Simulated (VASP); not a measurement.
# Li6SiS2N2 in VASP: a series of runs

Runs on Li6SiS2N2. Level: PBE+D3(BJ). Tasks: molecular dynamics.

Everything below comes from runs of VASP 6.6.1. Logs are shortened: lines on timing, memory, paths and dates and some standing lists are left out, and cuts for length are marked.

## (1) The cell of the first run

The cell holds a disordered packing, 22 atoms: a = 7.061 Å, b = 6.830 Å, c = 7.078 Å, α = 93.42°, β = 90.26°, γ = 86.20°.

## (2) Molecular dynamics, PBE+D3(BJ)

INCAR

```
PREC = Accurate
ENCUT = 520
EDIFF = 1E-5
ISMEAR = -1
SIGMA = 0.1551
LREAL = Auto
LASPH = True
NELM = 60
ALGO = Normal
ISIF = 2
LWAVE = False
LCHARG = True
GGA = PE
IVDW = 12
ISYM = 0
IBRION = 0
NSW = 40
POTIM = 1.5
TEBEG = 1800.0
TEEND = 1800.0
NELMIN = 4
RANDOM_SEED = 10861 0 0
MDALGO = 3
LANGEVIN_GAMMA = 30 30 30 30
```

KPOINTS

```
Automatic mesh
0
Gamma
  1 1 1
  0.25 0.25 0.25
```

POSCAR

```
Li6SiS2N2
1.0
    7.0575940000      0.2300220000     -0.0127870000
    0.2300220000      6.8226690000     -0.2070970000
   -0.0127870000     -0.2070970000      7.0752940000
Si S Li N
2 4 12 4
Direct
    0.2516824626      0.6839316433      0.8085355079
    0.0353485117      0.7333905783      0.1842807106
    0.0213898187      0.4808471586      0.9790391475
    0.7948443584      0.8222625483      0.3586071008
    0.7286155445      0.8611905553      0.8622121712
    0.1507404616      0.4884030579      0.4481090286
    0.5518405351      0.6126067058      0.8644100410
    0.8425977442      0.5619077765      0.6231451242
    0.5939952715      0.0197794579      0.1466405390
    0.0524914051      0.2223686017      0.3015085842
    0.7911576648      0.1513660441      0.5154668560
    0.3607085660      0.4116827983      0.1708749612
    0.9908399893      0.9431580912      0.5589950870
    0.2394851365      0.1914003663      0.6268540638
    0.7721944104      0.2146012834      0.8194441100
    0.0244850082      0.9698975786      0.8727017120
    0.6087041914      0.5911449649      0.2495453271
    0.3293308044      0.7981999371      0.3982817882
    0.4721619959      0.7534835519      0.6313409435
    0.9807726843      0.1956123798      0.6824978136
    0.8274227062      0.4587172486      0.9331033692
    0.2856937529      0.7088370837      0.0521980339
```

Potentials or basis: VASP PAW PBE potentials, release 64 (Si, S, Li_sv, N).

Run with:

```console
$ cat potpaw_PBE.64/Si/POTCAR potpaw_PBE.64/S/POTCAR potpaw_PBE.64/Li_sv/POTCAR potpaw_PBE.64/N/POTCAR > POTCAR
$ mpirun -np 1 vasp_std > vasp.out
```

OUTCAR:

```text
PREC = Accurate
   ENCUT = 520
   EDIFF = 1E-5
   ISMEAR = -1
   LREAL = Auto
   LASPH = True
   NELM = 60
   ISIF = 2
   GGA = PE
   IVDW = 12
   ISYM = 0
   IBRION = 0
   NSW = 40
   POTIM = 1.5
   TEBEG = 1800.0
   NELMIN = 4
 IVDW          = 12

 ion  position               nearest neighbor table
   1  0.252  0.684  0.809-  22 1.74  19 2.10   7 2.18  16 2.47   3 2.56   6 2.92   2 3.06
   2  0.035  0.733  0.184-  22 2.00   4 2.14   3 2.19  18 2.61   6 2.67  16 2.81   1 3.06
   3  0.021  0.481  0.979-  21 1.42   2 2.19   1 2.56
   4  0.795  0.822  0.359-   2 2.14  13 2.15  17 2.22  11 2.45   9 2.46   8 2.66
   5  0.729  0.861  0.862-   7 2.17  16 2.26   9 2.40  15 2.49   8 2.66
   6  0.151  0.488  0.448-  10 2.19  12 2.47  14 2.50   8 2.52  18 2.58   2 2.67   1 2.92
   7  0.552  0.613  0.864-  19 2.02   5 2.17   1 2.18
   8  0.843  0.562  0.623-   6 2.52   5 2.66   4 2.66
   9  0.594  0.020  0.147-   5 2.40   4 2.46
  10  0.052  0.222  0.302-   6 2.19  11 2.48
  11  0.791  0.151  0.515-  20 1.81  13 1.97  15 2.17   4 2.45  10 2.48
  12  0.361  0.412  0.171-  17 2.25   6 2.47
  13  0.991  0.943  0.559-  20 1.88  11 1.97   4 2.15  16 2.23  14 2.55
  14  0.239  0.191  0.627-  20 1.87   6 2.50  13 2.55
  15  0.772  0.215  0.819-  20 1.76  21 1.87  11 2.17  16 2.40   5 2.49
  16  0.024  0.970  0.873-  20 2.11  13 2.23   5 2.26  15 2.40   1 2.47   2 2.81
  17  0.609  0.591  0.250-   4 2.22  12 2.25  18 2.54
  18  0.329  0.798  0.398-  19 1.96  17 2.54   6 2.58   2 2.61
  19  0.472  0.753  0.631-  18 1.96   7 2.02   1 2.10
  20  0.981  0.196  0.682-  15 1.76  11 1.81  14 1.87  13 1.88  16 2.11
  21  0.827  0.459  0.933-   3 1.42  15 1.87
  22  0.286  0.709  0.052-   1 1.74   2 2.00

IMPORTANT INFORMATION: All symmetrisations will be switched off!
NOSYMM: (Re-)initialisation of all symmetry stuff for point group C_1.

----------------------------------------------------------------------------------------

                                     Primitive cell

  volume of cell :     340.0100

  direct lattice vectors                    reciprocal lattice vectors
     7.057594000  0.230022000 -0.012787000     0.141847308 -0.004778757  0.000116481
     0.230022000  6.822669000 -0.207097000    -0.004778757  0.146861540  0.004290066
    -0.012787000 -0.207097000  7.075294000     0.000116481  0.004290066  0.141462666

  length of vectors
     7.061353036  6.829686052  7.078335812     0.141927830  0.147001882  0.141527750

  position of ions in fractional coordinates (direct lattice)
     0.251682463  0.683931643  0.808535508
     0.035348512  0.733390578  0.184280711
     0.021389819  0.480847159  0.979039148
     0.794844358  0.822262548  0.358607101
     0.728615545  0.861190555  0.862212171
     0.150740462  0.488403058  0.448109029
[... 14 lines left out ...]
     0.827422706  0.458717249  0.933103369
     0.285693753  0.708837084  0.052198034

  ion indices of the primitive-cell ions
   primitive index   ion index
                 1           1
                 2           2
                 3           3
                 4           4
                 5           5
                 6           6
[... 14 lines left out ...]
                21          21
                22          22

----------------------------------------------------------------------------------------

 KPOINTS: Automatic mesh

Automatic generation of k-mesh.
 Grid dimensions read from file:
 generate k-points for:    1    1    1

 Generating k-lattice:

  Cartesian coordinates                     Fractional coordinates (reciprocal lattice)
     0.141847308 -0.004778757  0.000116481     1.000000000 -0.000000000  0.000000000
    -0.004778757  0.146861540  0.004290066    -0.000000000  1.000000000  0.000000000
     0.000116481  0.004290066  0.141462666     0.000000000  0.000000000  1.000000000

  Length of vectors
     0.141927830  0.147001882  0.141527750

  Shift w.r.t. Gamma in fractional coordinates (k-lattice)
     0.250000000  0.250000000  0.250000000

 Subroutine IBZKPT returns following result:
 ===========================================

 Found      1 irreducible k-points:

 Following reciprocal coordinates:
            Coordinates               Weight
  0.250000  0.250000  0.250000      2.000000
   k-points           NKPTS =      1   k-points in BZ     NKDIM =      1   number of bands    NBANDS=     56
   number of dos      NEDOS =    301   number of ions     NIONS =     22
   total plane-waves  NPLWV = 157464
   dimension x,y,z NGX =    54 NGY =   54 NGZ =   54
   dimension x,y,z NGXF=   108 NGYF=  108 NGZF=  108
   ions per type =               2   4  12   4
   NGX,Y,Z   is equivalent  to a cutoff of  12.71, 13.14, 12.68 a.u.
   NGXF,Y,Z  is equivalent  to a cutoff of  25.43, 26.29, 25.37 a.u.
 SYSTEM =  unknown system
   PREC   = accura    normal or accurate (medium, high low for compatibility)
   ISTART =      0    job   : 0-new  1-cont  2-samecut
   ICHARG =      2    charge: 1-file 2-atom 10-const
   ISPIN  =      1    spin polarized calculation?
   LNONCOLLINEAR =      F non collinear calculations
   LSORBIT =      F    spin-orbit coupling
   LASPH  =      T    aspherical Exc in radial PAW
   ENCUT  =  520.0 eV  38.22 Ry    6.18 a.u.  13.13 12.70 13.16*2*pi/ulx,y,z
   NELM   =     60;   NELMIN=  4; NELMDL= -5     # of ELM steps
   EDIFF  = 0.1E-04   stopping-criterion for ELM
   LREAL  =      T    real-space projection
   EDIFFG = 0.1E-03   stopping-criterion for IOM
   NSW    =     40    number of steps for IOM
   IBRION =      0    ionic relax: 0-MD 1-quasi-New 2-CG
   NFREE  =      0    steps in history (QN), initial steepest desc. (CG)
   ISIF   =      2    stress and relaxation
   ISYM   =      0    0-nonsym 1-usesym 2-fastsym
   POTIM  = 1.5000    time-step for ionic-motion
   TEBEG  = 1800.0;   TEEND  =1800.0 temperature during run
   PSTRESS=    0.0 pullay stress
   NELECT =      88.0000    total number of electrons
   NUPDOWN=      -1.0000    fix difference up-down
   EMIN   =  10.00;   EMAX   =-10.00  energy-range for DOS
   EFERMI =   0.00;   METHOD = LEGACY
   ISMEAR =    -1;   SIGMA  =   0.16  broadening in eV -4-tet -1-fermi 0-gaus
   EFERMI_NEDOS =   21; number of points for ismear=-14 and -15
   IALGO  =     38    algorithm
   IMIX   =      4    mixing-type and parameters
     AMIX     =   0.40;   BMIX     =  1.00
     AMIX_MAG =   1.60;   BMIX_MAG =  1.00
  volume/ion in A,a.u.               =      15.45       104.30
  Fermi-wavevector in a.u.,A,eV,Ry     =   1.043290  1.971533 14.809324  1.088455
  Thomas-Fermi vector in A             =   2.177993
   LORBIT       =      0    0 simple, 1 ext, 2 COOP (PROOUT), +10 PAW based schemes
   GGA     = PE    functional components
   LHFCALC =     F    Hartree Fock is set to
   AEXX    =    0.0000 exact exchange contribution
   IVDW    =    12    specifies the selected vdW correction
   LEPSILON=     F    determine dielectric tensor
   LRPA    =     F    only Hartree local field effects (RPA)
 molecular dynamics for ions
 non-spin polarized calculation
  energy-cutoff  :      520.00
  volume of cell :      340.01
 maximum number of plane-waves:      9159
 NGX is ok and might be reduce to    54
   NGX = 27   NGY = 25   NGZ = 27

--------------------------------------- Ionic step        1  -------------------------------------------

 number of electron      88.0000012 magnetization

 Free energy of the ion-electron system (eV)
  ---------------------------------------------------
  ext. energy  EPLUGINS =         0.00000000
  ---------------------------------------------------
  free energy    TOTEN  =       -84.16022247 eV

  energy without entropy =      -83.50219985  energy(sigma->0) =      -83.83121116

------------------------ aborting loop because EDIFF is reached ----------------------------------------

 Edisp (eV)   -4.76581

 E8    (eV) :    -1.8484

  FORCE on cell =-STRESS in cart. coord.  units (eV):
  Direction    XX          YY          ZZ          XY          YZ          ZX
  --------------------------------------------------------------------------------------
  -------------------------------------------------------------------------------------
  Total      16.06160     1.32723    -5.10177     6.95407     7.31282     5.36948
  in kB      75.68461     6.25410   -24.04032    32.76862    34.45908    25.30179
  external pressure =       19.30 kB  Pullay stress =        0.00 kB

 VOLUME and BASIS-vectors are now :
 -----------------------------------------------------------------------------
  energy-cutoff  :      520.00
  volume of cell :      340.01
      direct lattice vectors                 reciprocal lattice vectors
     7.057594000  0.230022000 -0.012787000     0.141847308 -0.004778757  0.000116481
     0.230022000  6.822669000 -0.207097000    -0.004778757  0.146861540  0.004290066
    -0.012787000 -0.207097000  7.075294000     0.000116481  0.004290066  0.141462666
[... 172 lines left out ...]
  energy  without entropy=      -88.5915665645  energy(sigma->0) =      -88.90948263

  ENERGY OF THE ELECTRON-ION-THERMOSTAT SYSTEM (eV)
  ---------------------------------------------------
% ion-electron   TOTEN  =       -89.227399  see above
  kinetic energy EKIN   =         5.450542
  kin. lattice  EKIN_LAT=         0.000000  (temperature 1916.68 K)
  nose potential ES     =         0.000000
  nose kinetic   EPS    =         0.000000
  ---------------------------------------------------
  total energy   ETOTAL =       -83.776857 eV

[... ionic steps 4 to 37 ...]

--------------------------------------- Ionic step       38  -------------------------------------------

 number of electron      88.0000005 magnetization

------------------------ aborting loop because EDIFF is reached ----------------------------------------

 Edisp (eV)   -4.75862

 E8    (eV) :    -1.8462

  FORCE on cell =-STRESS in cart. coord.  units (eV):
  Direction    XX          YY          ZZ          XY          YZ          ZX
  --------------------------------------------------------------------------------------
  -------------------------------------------------------------------------------------
  Total     -10.28513    -9.16640     9.07624     0.54443     3.87972     6.12828
  in kB     -48.46504   -43.19343    42.76857     2.56544    18.28183    28.87734
  external pressure =      -16.30 kB  Pullay stress =        0.00 kB
[... 113 lines left out ...]
  ENERGY OF THE ELECTRON-ION-THERMOSTAT SYSTEM (eV)
  ---------------------------------------------------
% ion-electron   TOTEN  =       -92.876501  see above
  kinetic energy EKIN   =         5.892181
  kin. lattice  EKIN_LAT=         0.000000  (temperature 2071.98 K)
  nose potential ES     =         0.000000
  nose kinetic   EPS    =         0.000000
  ---------------------------------------------------
  total energy   ETOTAL =       -86.984320 eV

--------------------------------------- Ionic step       40  -------------------------------------------

 number of electron      88.0000034 magnetization

 Free energy of the ion-electron system (eV)
  ---------------------------------------------------
  ext. energy  EPLUGINS =         0.00000000
  ---------------------------------------------------
  free energy    TOTEN  =       -88.23717781 eV

  energy without entropy =      -87.80257014  energy(sigma->0) =      -88.01987397

 E-fermi :   2.8616     XC(G=0):  -8.3628

 val. band max:        2.6664298790   @ k =   0.2500   0.2500   0.2500
 cond. band min:       3.0296352297   @ k =   0.2500   0.2500   0.2500
 fundamental gap:      0.3632053507
 Fermi energy:         2.8616112836

 k-point     1 :       0.2500    0.2500    0.2500
  band No.  band energies     occupation
      1     -44.5716      2.00000
      2     -44.2023      2.00000
      3     -44.1539      2.00000
      4     -43.8566      2.00000
      5     -43.5741      2.00000
      6     -43.1730      2.00000
[... 101 lines left out ...]
  FREE ENERGIE OF THE ION-ELECTRON SYSTEM (eV)
  ---------------------------------------------------
  free  energy   TOTEN  =       -92.9931189121 eV

  energy  without entropy=      -92.5585112426  energy(sigma->0) =      -92.77581508

  ENERGY OF THE ELECTRON-ION-THERMOSTAT SYSTEM (eV)
  ---------------------------------------------------
% ion-electron   TOTEN  =       -92.993119  see above
  kinetic energy EKIN   =         5.823685
  kin. lattice  EKIN_LAT=         0.000000  (temperature 2047.90 K)
  nose potential ES     =         0.000000
  nose kinetic   EPS    =         0.000000
  ---------------------------------------------------
  total energy   ETOTAL =       -87.169434 eV
```

Run time: 15 min. Hardware: 1 thread of Intel Xeon 6975P-C (Granite Rapids), shared host; peak memory 0.47 GiB.

Results:

- Dispersion energy per atom: -0.216 eV

Caveat: the k points lie up to 0.92 Å⁻¹ apart, too coarse for converged energies, forces and pressures; the cutoff is under 1.25 times the usual one of these potentials, so pressure, stress and relaxed cells hold a basis-set (Pulay) error.

## (3) Molecular dynamics, PBE+D3(BJ)

INCAR

```
SYSTEM = Li6SiS2N2
  PREC = Accurate
  ENCUT = 520
  EDIFF = 1E-5
  ISMEAR = -1
  SIGMA = 0.112
  LREAL = Auto
  LASPH = .TRUE.
  NELM = 100
  ALGO = Normal
  ISIF = 2
  LWAVE = .FALSE.
  LCHARG = .FALSE.
  GGA = PE
  IVDW = 12
  NBANDS = 61
  ISYM = 0
  IBRION = 0
  NSW = 40
  POTIM = 1.5
  TEBEG = 1300.0
  TEEND = 1300.0
  NELMIN = 4
  RANDOM_SEED = 10862 0 0
  MDALGO = 3
  LANGEVIN_GAMMA = 30 30 30 30
```

KPOINTS is that of step 2.

POSCAR

```
Li6SiS2N2
1.0
    7.0575940000      0.2300220000     -0.0127870000
    0.2300220000      6.8226690000     -0.2070970000
   -0.0127870000     -0.2070970000      7.0752940000
Si S Li N
2 4 12 4
Direct
    0.3798526959      0.7952409645      0.7099059378
    0.9884282053      0.6788786931      0.0876245083
    0.9318151038      0.3744659782      0.0517991321
    0.7994059312      0.8597102004      0.3114878449
    0.8354153902      0.8125425542      0.8483683566
    0.2556341879      0.4896812391      0.4922034543
    0.7148704882      0.4173848179      0.7819474619
    0.2105745119      0.3992217592      0.8063607643
    0.5959233128      0.0594742688      0.0234663682
    0.0221294882      0.2503599900      0.4908245864
    0.7484945458      0.2628195439      0.3023366862
    0.5167000116      0.6036854710      0.0530725531
    0.0574537916      0.7504221317      0.6241949656
    0.5144674111      0.3333922045      0.5892179407
    0.8398989960      0.0896307961      0.7370428092
    0.1343370911      0.0004375904      0.0516425847
    0.7728022725      0.5962954704      0.4396556594
    0.1852899626      0.7543866776      0.3665017274
    0.2658650652      0.9547540523      0.5794384430
    0.7689336147      0.3015439430      0.5623367312
    0.7005182518      0.2899121192      0.0236383272
    0.2225538665      0.7557837433      0.0865985083
```

Potentials or basis: VASP PAW PBE potentials, release 64 (Si, S, Li_sv, N).

Run with:

```console
$ cat potpaw_PBE.64/Si/POTCAR potpaw_PBE.64/S/POTCAR potpaw_PBE.64/Li_sv/POTCAR potpaw_PBE.64/N/POTCAR > POTCAR
$ mpirun -np 1 vasp_std > vasp.out
```

Wall time 11 min (1 thread of Intel Xeon 6975P-C (Granite Rapids), shared host); peak memory 0.47 GiB.

Results (log left out):

```yaml
Dispersion_energy_per_atom: -0.215 eV
```

The path:
| step | potential energy change (eV) | largest force (eV/Å) | pressure (GPa) | volume (Å³) | temperature (K) |
| --- | --- | --- | --- | --- | --- |
| 1 | 0.0000 | 2.9863 | -0.27 | 340.01 | 1379 |
| 2 | -0.2640 | 2.6012 | -0.20 | 340.01 | 1508 |
| 3 | -0.4900 | 2.2049 | -0.12 | 340.01 | 1611 |
| 4 | -0.6965 | 2.3052 | 0.02 | 340.01 | 1656 |
| 5 | -0.8138 | 2.4195 | 0.18 | 340.01 | 1578 |
| 6 | -0.8765 | 2.4963 | 0.34 | 340.01 | 1520 |
| 7 | -0.9475 | 2.4151 | 0.45 | 340.01 | 1565 |
| 8 | -1.0311 | 2.8605 | 0.51 | 340.01 | 1622 |
| 9 | -1.1272 | 3.0896 | 0.51 | 340.01 | 1636 |
| 10 | -1.2296 | 2.9834 | 0.48 | 340.01 | 1768 |
| 11 | -1.3315 | 2.7839 | 0.34 | 340.01 | 1877 |
| 12 | -1.3872 | 2.7545 | 0.17 | 340.01 | 1773 |
| 13 | -1.4317 | 2.6085 | -0.02 | 340.01 | 1691 |
| 14 | -1.4173 | 2.2769 | -0.23 | 340.01 | 1680 |
| 15 | -1.3086 | 2.8205 | -0.43 | 340.01 | 1734 |
| 16 | -1.2242 | 3.4783 | -0.70 | 340.01 | 1677 |
| 17 | -1.1671 | 3.6859 | -1.12 | 340.01 | 1533 |
| 18 | -1.1593 | 3.5775 | -1.56 | 340.01 | 1452 |
| 19 | -1.1702 | 3.3140 | -2.06 | 340.01 | 1419 |
| 20 | -1.2174 | 3.2597 | -2.44 | 340.01 | 1460 |
| 21 | -1.2778 | 3.0008 | -2.75 | 340.01 | 1455 |
| 22 | -1.3153 | 2.5508 | -2.96 | 340.01 | 1357 |
| 23 | -1.3323 | 2.4861 | -3.11 | 340.01 | 1316 |
| 24 | -1.3340 | 2.4639 | -3.17 | 340.01 | 1255 |
| 25 | -1.3194 | 2.3983 | -3.16 | 340.01 | 1166 |
| 26 | -1.2886 | 2.3036 | -3.09 | 340.01 | 1167 |
| 27 | -1.2291 | 2.3977 | -3.02 | 340.01 | 1103 |
| 28 | -1.1907 | 2.6286 | -2.86 | 340.01 | 1092 |
| 29 | -1.1542 | 2.8025 | -2.65 | 340.01 | 1114 |
| 30 | -1.1240 | 2.8990 | -2.42 | 340.01 | 1113 |
| 31 | -1.0896 | 3.0542 | -2.13 | 340.01 | 1148 |
| 32 | -1.0302 | 3.8436 | -1.82 | 340.01 | 1156 |
| 33 | -0.9911 | 4.3941 | -1.50 | 340.01 | 1227 |
| 34 | -0.9043 | 4.8615 | -1.20 | 340.01 | 1363 |
| 35 | -0.7727 | 5.1593 | -0.86 | 340.01 | 1380 |
| 36 | -0.5788 | 5.0011 | -0.51 | 340.01 | 1256 |
| 37 | -0.3821 | 4.4678 | -0.24 | 340.01 | 1128 |
| 38 | -0.1478 | 4.0724 | 0.15 | 340.01 | 1167 |
| 39 | 0.0693 | 4.5335 | 0.45 | 340.01 | 1245 |
| 40 | 0.2365 | 5.3139 | 0.75 | 340.01 | 1292 |

Caveat: the k points lie up to 0.92 Å⁻¹ apart, too coarse for converged energies, forces and pressures; the cutoff is under 1.25 times the usual one of these potentials, so pressure, stress and relaxed cells hold a basis-set (Pulay) error.
